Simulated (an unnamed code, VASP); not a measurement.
# Rh (Rh wire along [110], 4 atoms a period): VASP beside the unnamed code, part 2 of 2

One calculation is typed for both programs; each brings its own data sets. How far apart do they land? Of the first pair: The structure shown is the start of the unnamed-code relaxation below; VASP solves that cell, so the two are compared at the walk's first step.

VASP 6.6.1 and the unnamed code.

So far: Set-up; the unnamed code: relaxation, PBE; VASP: single point, PBE, start cell, pair 1.

## Step 3: VASP: single point, PBE, start cell, pair 1 (continued)

Level of this step: PBE; plane waves and PAW (Rh_pv) (VASP).

Numbers of over 12 decimals in the logs are rounded to 6 here.

Parts of OUTCAR (step 3):

```text
ion  position               nearest neighbor table
   1  0.320  0.500  0.000-   3 2.71   3 2.71   4 2.71   4 2.71
   2  0.680  0.500  0.000-   3 2.71   3 2.71   4 2.71   4 2.71
   3  0.500  0.358  0.500-   1 2.71   2 2.71   1 2.71   2 2.71   4 2.71
   4  0.500  0.642  0.500-   1 2.71   2 2.71   1 2.71   2 2.71   3 2.71

  LATTYP: Found a simple orthorhombic cell.
 ALAT       =     2.7082190000
 B/A-ratio  =     3.5107943634
 C/A-ratio  =     3.9250887761

 Subroutine GETGRP returns: Found  8 space group operations
 (whereof  4 operations were pure point group operations)

The static configuration has the point symmetry C_2v.
 The point group associated with its full space group is D_2h.

 Found     16 irreducible k-points:

   k-points           NKPTS =     16   k-points in BZ     NKDIM =     16   number of bands    NBANDS=     37

   dimension x,y,z NGX =    70 NGY =   64 NGZ =   18
   dimension x,y,z NGXF=   140 NGYF=  128 NGZF=   36

   ENCUT  =  400.0 eV  29.40 Ry    5.42 a.u.  17.33 15.51  4.42*2*pi/ulx,y,z

   NELECT =      60.0000    total number of electrons

 k-points in reciprocal lattice and weights: Automatic mesh
   0.00000000  0.00000000  0.00000000       0.033
   0.00000000  0.00000000  0.03333333       0.067
   0.00000000  0.00000000  0.06666667       0.067
   0.00000000  0.00000000  0.10000000       0.067
   0.00000000  0.00000000  0.13333333       0.067
   0.00000000  0.00000000  0.16666667       0.067
   0.00000000  0.00000000  0.20000000       0.067
   0.00000000  0.00000000  0.23333333       0.067
   0.00000000  0.00000000  0.26666667       0.067
[...]
0.00000000  0.00000000  0.46666667       0.067
   0.00000000  0.00000000  0.50000000       0.033

 average (electrostatic) potential at core
       1 -83.1164       2 -83.1164       3 -83.3471       4 -83.3471

 E-fermi :  -1.2929

 k-point     1 :       0.0000    0.0000    0.0000
  band No.  band energies     occupation
    ...
     26      -2.1020      2.00000
     27      -1.8782      1.99998
     28      -1.8213      1.99995
     29      -1.7837      1.99989
     30      -1.4838      1.95698
     31      -1.0550      0.01700
     32      -1.0445      0.01381
     33      -0.9057      0.00087
     34      -0.7290      0.00003
     35      -0.7095      0.00002
    ...

 k-point     2 :       0.0000    0.0000    0.0333
  band No.  band energies     occupation
    ...
     26      -2.0833      2.00000
     27      -1.9547      2.00000
     28      -1.8491      1.99997
     29      -1.6955      1.99936
     30      -1.4467      1.91175
     31      -1.0909      0.03455
     32      -0.9765      0.00356
     33      -0.9757      0.00351
     34      -0.7833      0.00007
     35      -0.7598      0.00005
    ...

 k-point     3 :       0.0000    0.0000    0.0667
  band No.  band energies     occupation
    ...
     26      -2.1294      2.00000
     27      -2.0446      2.00000
     28      -1.7900      1.99990
     29      -1.6410      1.99811
     30      -1.3442      1.47245
     31      -1.1438      0.09641
     32      -1.1382      0.08677
     33      -0.9564      0.00238
     34      -0.8426      0.00025
     35      -0.8378      0.00022
    ...

  Total       -6.0755725     -5.4880341    -10.3254131      0.0000000      0.0000000      0.0000000
  in kB      -35.5624420    -32.1233747    -60.4382385      0.0000000      0.0000000      0.0000000
  external PRESSURE =     -42.7080184 kB  Pullay stress =       0.0000000 kB

  energy-cutoff  :      400.00
  volume of cell :      273.72
      direct lattice vectors                 reciprocal lattice vectors
    10.630000000  0.000000000  0.000000000     0.094073377  0.000000000  0.000000000
     0.000000000  9.508000000  0.000000000     0.000000000  0.105174590  0.000000000
     0.000000000  0.000000000  2.708219000     0.000000000  0.000000000  0.369246357

 POSITION                                       TOTAL-FORCE (eV/Angst)
 -----------------------------------------------------------------------------------
      3.40000      4.75411      0.00000         1.449195      0.000000      0.000000
      7.23000      4.75411      0.00000        -1.449195      0.000000      0.000000
      5.31500      3.40000      1.35411        -0.000000      1.836364      0.000000
      5.31500      6.10822      1.35411        -0.000000     -1.836364      0.000000
 -----------------------------------------------------------------------------------
    total drift:                                0.000000      0.000005      0.000000

  FREE ENERGIE OF THE ION-ELECTRON SYSTEM (eV)
  ---------------------------------------------------
  free  energy   TOTEN  =       -22.0030982448 eV

  energy  without entropy=      -21.8644578196  energy(sigma->0) =      -21.93377803

 total charge
# of ion       s       p       d       tot
------------------------------------------
    1        0.349   6.118   7.124  13.590
    2        0.349   6.118   7.124  13.590
    3        0.345   6.152   7.084  13.581
    4        0.345   6.152   7.084  13.581
--------------------------------------------------
tot          1.387  24.542  28.415  54.344

[... 3 further parts left out ...]
```

## Step 4: Side by side

Known differences besides the potentials themselves: the data sets hold 68 valence electrons in the unnamed code (on its PAW soft_1 files) and 60 in VASP; the cutoff is 420 eV in the unnamed code and 400 eV in VASP. Total energies have different zeros and are not compared.

Forces (eV/Å; atoms numbered as in POSCAR):

```tsv
atom	unnamed code x, y, z	VASP x, y, z
Rh1	1.451, 0.000, 0.000	1.449, 0.000, 0.000
Rh2	-1.451, 0.000, 0.000	-1.449, 0.000, 0.000
Rh3	0.000, 1.826, 0.000	0.000, 1.836, 0.000
Rh4	0.000, -1.826, 0.000	0.000, -1.836, 0.000
```

The forces differ by 4.1 meV/Å r.m.s., which is 0.4 % of the r.m.s. force of 0.955 eV/Å (both taken over all components).

## Step 5: unnamed code: relaxation, PBE

This run makes the geometry at which the two programs are then compared. The cell compared in this pair holds 259.42 Å³, against 273.72 Å³ for the pair before.

The structure compared here is the end of the unnamed-code relaxation.

This is the run of step 2 again, met here at its other cell.

## Step 6: VASP: single point, PBE, cell relaxed in part, pair 2

The same cell, functional, mesh and smearing now go to VASP, with its own data sets.

The input, INCAR:

```
SYSTEM = Rh
PREC = Accurate
ENCUT = 500
EDIFF = 1E-06
NELM = 120
ISMEAR = -1
SIGMA = 0.05
LREAL = .FALSE.
ALGO = Normal
GGA = PE
NBANDS = 37
LASPH = .TRUE.
LORBIT = 11
LWAVE = .FALSE.
LCHARG = .FALSE.
ISIF = 2
GGA_COMPAT = .FALSE.
```

The input, POSCAR:

```
Rh
1.0
   10.6300000000      0.0000000000      0.0000000000
    0.0000000000      9.5080000000      0.0000000000
    0.0000000000      0.0000000000      2.5667285741
Rh
4
Direct
    0.3200064968      0.5000115150      0.0000000000
    0.6799935032      0.5000115150      0.0000000000
    0.5000000000      0.3710123332      0.5000000000
    0.5000000000      0.6290106968      0.5000000000
```

The input, KPOINTS:

```
Automatic mesh
0
Gamma
1 1 30
0 0 0
```

The projector-augmented-wave data sets are Rh_pv (PBE family, release 64).

The run is started by

```sh
> mpirun -np 1 vasp_std
```

Output:

```text
[... set-up lines as in an earlier step ...]
 entering main loop
       N       E                     dE             d eps       ncg     rms          rms(c)
DAV:   1     0.473391439868E+03    0.47339E+03   -0.35905E+04  1624   0.138E+03
DAV:   2    -0.710446842035E+01   -0.48050E+03   -0.46844E+03  1375   0.381E+02
DAV:   3    -0.238389332195E+02   -0.16734E+02   -0.15537E+02  1365   0.683E+01
DAV:   4    -0.242996702641E+02   -0.46074E+00   -0.44855E+00  1292   0.985E+00
[...]
DAV:  17    -0.225702635409E+02   -0.37274E-04   -0.48504E-06   868   0.605E-03    0.236E-03
DAV:  18    -0.225702694660E+02   -0.59252E-05   -0.21001E-06   895   0.405E-03    0.128E-03
DAV:  19    -0.225702697000E+02   -0.23399E-06   -0.62843E-08   742   0.166E-03
   1 F= -.22570270E+02 E0= -.22524609E+02  d E =-.913208E-01
```

OUTCAR, selected parts (step 6):

```text
  Total       -0.0813267      0.0466697      0.0129138      0.0000000      0.0000000      0.0000000
  in kB       -0.5022748      0.2882330      0.0797555      0.0000000      0.0000000      0.0000000
  external PRESSURE =      -0.0447621 kB  Pullay stress =       0.0000000 kB

 POSITION                                       TOTAL-FORCE (eV/Angst)
 -----------------------------------------------------------------------------------
      3.40167      4.75411      0.00000         0.018802      0.000000      0.000000
      7.22833      4.75411      0.00000        -0.018802      0.000000      0.000000
      5.31500      3.52759      1.28336         0.000000     -0.018276      0.000000
      5.31500      5.98063      1.28336         0.000000      0.018276      0.000000
 -----------------------------------------------------------------------------------
    total drift:                                0.000000     -0.000001      0.000000

  FREE ENERGIE OF THE ION-ELECTRON SYSTEM (eV)
  ---------------------------------------------------
  free  energy   TOTEN  =       -22.5702697000 eV

  energy  without entropy=      -22.4789489414  energy(sigma->0) =      -22.52460932

[... 1 part as in an earlier step ...]

[... 2 further parts left out ...]
[key lines of the parts left out:]
E-fermi :  -1.0648
```

## Step 7: Side by side

What differs besides the data sets and the points named for the pairs above, as far as they apply: the data sets hold 68 valence electrons in the unnamed code (on its PAW soft_1 files) and 60 in VASP; the cutoff is 420 eV in the unnamed code and 500 eV in VASP; the unnamed code's pressure holds a Pulay correction, VASP's none. Total energies have different zeros and are not compared.

Compared:

```tsv
quantity	unnamed code	VASP	difference
pressure (GPa)	0.00	0.00	0.00
```

The largest component of a force difference here is 12 meV/Å.

## Step 8: Outcome

```
r.m.s. force difference (single point, PBE, start cell, pair 1)          : 0.43 % of the r.m.s. force
difference in pressure (single point, PBE, cell relaxed in part, pair 2) : -8.0e-5 GPa
```

What this shows: The r.m.s. force difference is 0.43 % of the r.m.s. force (single point, PBE, start cell, pair 1), within the 3 % picked in this series as the mark of a large difference. The data sets hold unlike numbers of valence electrons (68 in the unnamed code and 60 in VASP), so part of the differences may come from the potentials. Such differences can come from data sets, numerical settings and the points named under the comparisons, not from the functional's error against experiment.

[Lines on the potential files, build, host, timing and source positions are cut from VASP's logs without a mark.]

[Logs are printed without paths, hosts, clocks, repeated set-up lines and the standing remarks that a program may print on its own settings, such as how far it seeks lower states.]

[Hosts, paths, dates, database ids (printed as entryN), source tags and the programs' standing remarks are cut or masked in the printed files.]

[VASP runs that did not converge can be left out without a line of their own.]
